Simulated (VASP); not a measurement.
# H on W(110): binding against coverage, part 6 of 10

Aim: adsorption energy and work function of H on W(110) from low coverage to a full layer.

VASP 6.6.1, plane waves and PAW; the level of theory is named at each step.

So far. Step 12 (The vacuum level with the adsorbate, coverage 1/4 …): The vacuum level lies 4.76 eV above the Fermi level at the upper face; the two faces differ by 0.20 eV, the step that the slab's dipole of -0.032 e·Å makes.

## Step 13: Relaxing the adsorbate, coverage 2/4, k-mesh 5×5×1

Level of this step: PBE; plane waves and PAW (W, H) (VASP).

System of this step: HW8 (W(110)). The cell holds 18 atoms: 16 W and 2 H. Its edges and angles: a = 6.344 Å, b = 5.494 Å, c = 21.729 Å, α = 90.0°, β = 90.0°, γ = 54.7°. It derives from W. 2 H over hollow sites of a 2 x 2 cell of W(110). Vacuum lies along c.

Input file INCAR:

```
SYSTEM = HW8
PREC = Normal
ENCUT = 320
EDIFF = 1E-05
NELM = 120
ISMEAR = 1
SIGMA = 0.15
LREAL = Auto
ALGO = Fast
GGA = PE
NBANDS = 67
LASPH = .TRUE.
LORBIT = 11
LWAVE = .FALSE.
LCHARG = .FALSE.
KPAR = 2
NCORE = 4
IBRION = 2
NSW = 45
ISIF = 2
EDIFFG = -0.03
POTIM = 0.4
MAXMIX = 40
IDIPOL = 3
LDIPOL = .TRUE.
DIPOL = 0.5 0.5 0.52
```

Input file POSCAR:

```
HW8
1.0
    6.3441232764      0.0000000000      0.0000000000
    3.1720616382      4.4859725894      0.0000000000
    0.0000000000      0.0000000000     21.7289588841
W H
16 2
Selective dynamics
Direct
    0.7500000000      0.5000000000      0.3451615000  F F F
    0.2500000000      0.5000000000      0.3451615000  F F F
    0.7500000000      0.0000000000      0.3451615000  F F F
    0.2500000000      0.0000000000      0.3451615000  F F F
    0.0000000000      0.0000000000      0.4483871700  F F F
    0.5000000000      0.0000000000      0.4483871700  F F F
    0.0000000000      0.5000000000      0.4483871700  F F F
    0.5000000000      0.5000000000      0.4483871700  F F F
    0.7500000000      0.5000000000      0.5519757600  T T T
    0.2500000000      0.5000000000      0.5519757600  T T T
    0.7500000000      0.0000000000      0.5519757600  T T T
    0.2500000000      0.0000000000      0.5519757600  T T T
    0.0000000000      0.0000000000      0.6509258000  T T T
    0.5000000000      0.0000000000      0.6509258000  T T T
    0.0000000000      0.5000000000      0.6509258000  T T T
    0.5000000000      0.5000000000      0.6509258000  T T T
    0.1875000000      0.1250000000      0.6877430300  T T T
    0.6875000000      0.1250000000      0.6877430300  T T T
```

Input file KPOINTS:

```
Automatic mesh
0
Gamma
5 5 1
0 0 0
```

PAW data sets: W and H (PBE family, release 64).

The run is started by

```
> mpirun -np 8 vasp_std
```

Log:

```text
[banner, memory and clock lines left out]
running    8 mpi-ranks, on    1 nodes
[...]
LDA part: xc-table for (Slater+PW92), standard interpolation
 POSCAR, INCAR and KPOINTS ok, starting setup
[...]
entering main loop
       N       E                     dE             d eps       ncg     rms          rms(c)
DAV:   1     0.359257864821E+03    0.35926E+03   -0.28926E+04  1214   0.806E+02
DAV:   2    -0.161979262540E+03   -0.52124E+03   -0.49232E+03  1673   0.217E+02
DAV:   3    -0.213010520905E+03   -0.51031E+02   -0.48951E+02  1436   0.662E+01
DAV:   4    -0.216992971076E+03   -0.39825E+01   -0.39051E+01  2020   0.154E+01
[...]
RMM:  25    -0.204249095314E+03   -0.53292E-04   -0.48482E-06   695   0.470E-03    0.317E-03
RMM:  26    -0.204249116897E+03   -0.21583E-04   -0.20518E-06   620   0.377E-03    0.183E-03
RMM:  27    -0.204249125648E+03   -0.87512E-05   -0.84283E-07   499   0.306E-03
   1 F= -.20424913E+03 E0= -.20424647E+03  d E =-.204249E+03
[... from here on, the cycles between the ionic steps are left out ...]
   2 F= -.20441529E+03 E0= -.20441161E+03  d E =-.166169E+00
   3 F= -.20448318E+03 E0= -.20447836E+03  d E =-.234052E+00
   4 F= -.20456188E+03 E0= -.20455675E+03  d E =-.787069E-01
   5 F= -.20459748E+03 E0= -.20459187E+03  d E =-.114307E+00
   6 F= -.20464309E+03 E0= -.20463770E+03  d E =-.456093E-01
   7 F= -.20464679E+03 E0= -.20464158E+03  d E =-.493074E-01
   8 F= -.20466272E+03 E0= -.20465768E+03  d E =-.159247E-01
   9 F= -.20467216E+03 E0= -.20466747E+03  d E =-.253716E-01
  10 F= -.20467714E+03 E0= -.20467228E+03  d E =-.497698E-02
  11 F= -.20467736E+03 E0= -.20467253E+03  d E =-.519605E-02
  12 F= -.20467736E+03 E0= -.20467253E+03  d E =-.519865E-02
  13 F= -.20467798E+03 E0= -.20467317E+03  d E =-.615609E-03
  14 F= -.20467799E+03 E0= -.20467318E+03  d E =-.629649E-03
  15 F= -.20467838E+03 E0= -.20467367E+03  d E =-.391287E-03
 trial-energy change:   -0.000391  1 .order   -0.000412   -0.000594   -0.000230
 step:   3.4261(harm=  3.4261)  dis= 0.00583  next Energy=  -204.678477 (dE=-0.485E-03)
 reached required accuracy - stopping structural energy minimisation
```

Run time: 82 s. Hardware: 8 MPI ranks of Intel Xeon 6975P-C (Granite Rapids), shared host; peak memory 1.5 GiB; 11 min of CPU time.

From OUTCAR (step 13):

```text
  Total      -24.2622881    -13.7153499     -7.3173813      0.0000000      0.2547615      0.0000000
  in kB      -62.8601177    -35.5345098    -18.9582881      0.0000000      0.6600505      0.0000000
  external PRESSURE =     -39.1176385 kB  Pullay stress =       0.0000000 kB

 POSITION                                       TOTAL-FORCE (eV/Angst)
 -----------------------------------------------------------------------------------
      6.34412      2.24299      7.50000         0.000000     -0.012196      0.653779
      3.17206      2.24299      7.50000         0.000000     -0.012196      0.653779
      4.75809      0.00000      7.50000        -0.000000      0.020172      0.661305
      1.58603      0.00000      7.50000        -0.000000      0.020172      0.661305
      0.00000      0.00000      9.74299        -0.000000      0.003591     -0.647192
      3.17206      0.00000      9.74299        -0.000000      0.003591     -0.647192
      1.58603      2.24299      9.74299         0.000000     -0.052083     -0.669251
      4.75809      2.24299      9.74299         0.000000     -0.052083     -0.669251
      6.34412      2.23505     12.00353         0.000000      0.010613      0.001002
      3.17206      2.23505     12.00353         0.000000      0.010613      0.001002
      7.93015      4.46820     11.99456        -0.000000      0.007994      0.006399
      4.75809      4.46820     11.99456        -0.000000      0.007994      0.006399
      3.17206      4.42737     14.20130        -0.000000      0.016048      0.001428
      6.34412      4.42737     14.20130        -0.000000      0.016048      0.001428
[...]
-----------------------------------------------------------------------------------
    total drift:                                0.000017     -0.015761      0.001124

  FREE ENERGIE OF THE ION-ELECTRON SYSTEM (eV)
  ---------------------------------------------------
  free  energy   TOTEN  =      -204.6783827429 eV

  energy  without entropy=     -204.6642515229  energy(sigma->0) =     -204.67367234

[... 2 parts as in an earlier step ...]

[... 2 further parts left out ...]
[key lines of the parts left out:]
E-fermi :   0.5260
```

Relaxation path:

| step | energy less that of the first step (eV) | largest force (eV/Å) |
| --- | --- | --- |
| 1 | 0.0000 | 1.2241 |
| 2 | -0.1662 | 0.9408 |
| 3 | -0.2341 | 0.6465 |
| 4 | -0.3128 | 0.4387 |
| 5 | -0.3484 | 0.4888 |
| 6 | -0.3940 | 0.2461 |
| 7 | -0.3977 | 0.2416 |
| 8 | -0.4136 | 0.1795 |
| 9 | -0.4230 | 0.1870 |
| 10 | -0.4280 | 0.0947 |
| 11 | -0.4282 | 0.0575 |
| 12 | -0.4282 | 0.0631 |
| 13 | -0.4289 | 0.0420 |
| 14 | -0.4289 | 0.0398 |
| 15 | -0.4293 | 0.0161 |

The atoms that moved most (Å):

| atom | dx | dy | dz | length |
| --- | --- | --- | --- | --- |
| H18 | 0.000 | 0.098 | 0.331 | 0.345 |
| H17 | 0.000 | 0.098 | 0.331 | 0.345 |
| W13 | 0.000 | -0.059 | 0.057 | 0.082 |
| W14 | 0.000 | -0.059 | 0.057 | 0.082 |
| W15 | 0.000 | -0.007 | 0.023 | 0.024 |
| W16 | 0.000 | -0.007 | 0.023 | 0.024 |
| W12 | 0.000 | -0.018 | 0.001 | 0.018 |
| W11 | 0.000 | -0.018 | 0.001 | 0.018 |

Final coordinates:

```
W H
1.0
     6.34412    0.00000    0.00000
     3.17206    4.48597    0.00000
     0.00000    0.00000   21.72896
W H
16 2
Cartesian
  6.3441 2.2430 7.5000
  3.1721 2.2430 7.5000
  4.7581 0.0000 7.5000
  1.5860 0.0000 7.5000
  0.0000 0.0000 9.7430
  3.1721 0.0000 9.7430
  1.5860 2.2430 9.7430
  4.7581 2.2430 9.7430
  6.3441 2.2351 12.0035
  3.1721 2.2351 12.0035
  4.7581 -0.0178 11.9946
  1.5860 -0.0178 11.9946
  0.0000 -0.0586 14.2013
  3.1721 -0.0586 14.2013
  1.5860 2.2362 14.1674
  4.7581 2.2362 14.1674
  1.5860 0.6587 15.2749
  4.7581 0.6587 15.2749
```

The run ended after 15 ionic steps, 0.429 eV below its first step, once the forces on the free atoms met EDIFFG = -0.03.

## Step 14: The vacuum level with the adsorbate, coverage 2/4, k-mesh 5×5×1

Input file INCAR:

```
SYSTEM = HW8
PREC = Normal
ENCUT = 320
EDIFF = 1E-06
NELM = 120
ISMEAR = 1
SIGMA = 0.15
LREAL = Auto
ALGO = Fast
GGA = PE
NBANDS = 67
LASPH = .TRUE.
LORBIT = 11
LWAVE = .FALSE.
LCHARG = .FALSE.
KPAR = 2
NCORE = 4
IDIPOL = 3
LDIPOL = .TRUE.
DIPOL = 0.5 0.5 0.522
LVHAR = .TRUE.
LVACPOTAV = .TRUE.
```

Input file POSCAR:

```
HW8
1.0
    6.3441232764      0.0000000000      0.0000000000
    3.1720616382      4.4859725894      0.0000000000
    0.0000000000      0.0000000000     21.7289588841
W H
16 2
Selective dynamics
Direct
    0.7500000000      0.5000000000      0.3451615000  F F F
    0.2500000000      0.5000000000      0.3451615000  F F F
    0.7500000000      0.0000000000      0.3451615000  F F F
    0.2500000000      0.0000000000      0.3451615000  F F F
    0.0000000000      0.0000000000      0.4483871700  F F F
    0.5000000000      0.0000000000      0.4483871700  F F F
    0.0000000000      0.5000000000      0.4483871700  F F F
    0.5000000000      0.5000000000      0.4483871700  F F F
    0.7508845356      0.4982309287      0.5524209192  T T T
    0.2508845356      0.4982309287      0.5524209192  T T T
    0.7519813737      0.9960372525      0.5520081306  T T T
    0.2519813737      0.9960372525      0.5520081306  T T T
    0.0065314564      0.9869370872      0.6535657388  T T T
    0.5065314564      0.9869370872      0.6535657388  T T T
    0.0007533845      0.4984932310      0.6520043245  T T T
    0.5007533845      0.4984932310      0.6520043245  T T T
    0.1765789982      0.1468420035      0.7029755110  T T T
    0.6765789982      0.1468420035      0.7029755110  T T T
```

KPOINTS is that of step 13.

The run is started by

```
> mpirun -np 8 vasp_std
```

Log:

```text
[... set-up lines as in an earlier step ...]
 entering main loop
       N       E                     dE             d eps       ncg     rms          rms(c)
DAV:   1     0.353305084837E+03    0.35331E+03   -0.28863E+04  1214   0.806E+02
DAV:   2    -0.163758265379E+03   -0.51706E+03   -0.48902E+03  1681   0.216E+02
DAV:   3    -0.213578722362E+03   -0.49820E+02   -0.47812E+02  1452   0.649E+01
DAV:   4    -0.217260559440E+03   -0.36818E+01   -0.36032E+01  2012   0.148E+01
[...]
RMM:  28    -0.204678419793E+03   -0.96283E-05   -0.10055E-06   935   0.257E-03    0.114E-03
RMM:  29    -0.204678421755E+03   -0.19616E-05   -0.39225E-07   744   0.151E-03    0.790E-04
RMM:  30    -0.204678422714E+03   -0.95954E-06   -0.23260E-07   667   0.120E-03
 [... a notice as in an earlier step ...]

   1 F= -.20467842E+03 E0= -.20467370E+03  d E =-.141605E-01
```

Run time: 21 s. Hardware: 8 MPI ranks; peak memory 1.4 GiB.

From OUTCAR (step 14):

```text
  Total      -24.2570207    -13.7140905     -7.2977282      0.0000000      0.2517576      0.0000000
  in kB      -62.8464709    -35.5312466    -18.9073698      0.0000000      0.6522680      0.0000000
  external PRESSURE =     -39.0950291 kB  Pullay stress =       0.0000000 kB

 POSITION                                       TOTAL-FORCE (eV/Angst)
 -----------------------------------------------------------------------------------
      6.34412      2.24299      7.50000         0.000000     -0.012187      0.654411
      3.17206      2.24299      7.50000         0.000000     -0.012187      0.654411
      4.75809      0.00000      7.50000        -0.000000      0.020068      0.661799
      1.58603      0.00000      7.50000        -0.000000      0.020068      0.661799
      0.00000      0.00000      9.74299         0.000000      0.002944     -0.648242
      3.17206      0.00000      9.74299         0.000000      0.002944     -0.648242
      1.58603      2.24299      9.74299        -0.000000     -0.052870     -0.670255
      4.75809      2.24299      9.74299        -0.000000     -0.052870     -0.670255
      6.34412      2.23505     12.00353         0.000000      0.012722      0.002039
      3.17206      2.23505     12.00353         0.000000      0.012722      0.002039
      7.93015      4.46820     11.99456         0.000000      0.007021      0.004973
      4.75809      4.46820     11.99456         0.000000      0.007021      0.004973
      3.17206      4.42737     14.20130        -0.000000      0.018763      0.002598
      6.34412      4.42737     14.20130        -0.000000      0.018763      0.002598
[...]
-----------------------------------------------------------------------------------
    total drift:                                0.000016     -0.013466      0.000385

  FREE ENERGIE OF THE ION-ELECTRON SYSTEM (eV)
  ---------------------------------------------------
  free  energy   TOTEN  =      -204.6784227143 eV

  energy  without entropy=     -204.6642621812  energy(sigma->0) =     -204.67370254

[... 2 parts as in an earlier step ...]

[... 1 further part left out ...]
[key lines of the parts left out:]
E-fermi :   0.5244
```

The planar average of the electrostatic potential oscillates, so the rows of the table below give means over windows of 1 Å about each position, cut where the curve ends. Its maxima inside the range that stand out by 2 % of the span (Å: eV): 8.6: -2.51, 10.9: -2.64, 13.1: -3.13. Its minima: 7.5: -11.9, 9.7: -12.5, 12.0: -12.5, 14.1: -12.1.

Zero at the Fermi level. Planar average of the electrostatic potential against height; means over each step:

| height (Å) | planar average of the electrostatic potential (eV) |
| --- | --- |
| 0 | 4.70 |
| 1 | 4.95 |
| 2 | 4.97 |
| 3 | 4.97 |
| 4 | 4.96 |
| 5 | 4.76 |
| 6 | 2.53 |
| 7 | -7.64 |
| 8 | -8.03 |
| 9 | -6.07 |
| 10 | -10.4 |
| 11 | -4.60 |
| 12 | -11.2 |
| 13 | -4.94 |
| 14 | -10.5 |
| 15 | -4.91 |
| 16 | 3.24 |
| 17 | 4.53 |
| 18 | 4.62 |
| 19 | 4.62 |
| 20 | 4.62 |
| 21 | 4.62 |

At the end the adsorbate's closest contact with the slab is H-W at 1.93 Å, 1.58 Å to the side of the slab's atom, and its lowest atom lies 1.07 Å above the highest atom of the slab.

The vacuum level lies 4.62 eV above the Fermi level at the upper face; the two faces differ by 0.35 eV, the step that the slab's dipole of -0.055 e·Å makes.

VASP counts the dipole in electrons times Å, so a positive number points the physical dipole along −c.

The program found no field-free point at its default tolerance, but its printed level agrees with the flat part of the planar average.

(Part 6 of 10 ends here.)

[Lines on the potential files, build, host, timing and source positions are cut from VASP's logs without a mark.]

[Logs are printed without paths, hosts, clocks, repeated set-up lines and the standing remarks that a program may print on its own settings, such as how far it seeks lower states.]

[Hosts, paths, dates, database ids (printed as entryN), source tags and the programs' standing remarks are cut or masked in the printed files.]

[Runs that stopped without an error message from VASP are left out.]

[In band tables of VASP the shares of atoms and orbitals are scaled to a sum of 1 inside the atoms' spheres.]
